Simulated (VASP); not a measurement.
A run of VASP 6.6.1:

File INCAR:

```
PREC = Accurate ; ENCUT = 520
EDIFF = 1E-7 ; ISMEAR = 0
SIGMA = 0.1 ; LREAL = F
LASPH = T ; NELM = 100
ALGO = Fast ; ISIF = 2
LWAVE = F ; LCHARG = F
GGA = PE ; NBANDS = 78
```

Contents of KPOINTS:

```
Automatic mesh
0
Gamma
  2 2 3
```

Contents of POSCAR:

```
Na4Sn4BAu4
1.0
    7.5162700000     -0.0032030000      0.0199370000
   -0.0034650000      8.1661130000     -0.0220920000
    0.0120810000     -0.0123740000      4.5944080000
Au Sn Na B
4 4 4 1
Direct
    0.2036737497      0.3766278467      0.2698551846
    0.7923033157      0.6264900798      0.7436590890
    0.7166506115      0.1273611892      0.2580758609
    0.2878086652      0.8580107782      0.7602326856
    0.3570020398      0.0754627739      0.2536012418
    0.6598838770      0.9474611464      0.7427005192
    0.8267976390      0.4549052960      0.2589153822
    0.1544574818      0.5529399201      0.7759126159
    0.4837398244      0.6790825406      0.1517168198
    0.5517205290      0.3499622823      0.6765299718
    1.0218648012      0.8420397359      0.2344109237
    0.0064943527      0.1274925836      0.7835819301
    0.0150145241      0.1710643064      0.2929824274
```

Potentials or basis: VASP PAW PBE potentials, release 64 (Au, Sn_d, Na_pv, B).

Run with:

```console
$ cat potpaw_PBE.64/Au/POTCAR potpaw_PBE.64/Sn_d/POTCAR potpaw_PBE.64/Na_pv/POTCAR potpaw_PBE.64/B/POTCAR > POTCAR
$ mpirun -np 1 vasp_std > vasp.out
```

Hardware: 1 thread of Intel(R) Xeon(R) 6975P-C (Granite Rapids), on a shared host.

Question: Estimate the wall time of this run.

Answer: Wall time 2.1 min on 1 thread of Intel(R) Xeon(R) 6975P-C (Granite Rapids), on a shared host, peak memory 0.42 GiB. Counts: scf iterations 17, k points 8.
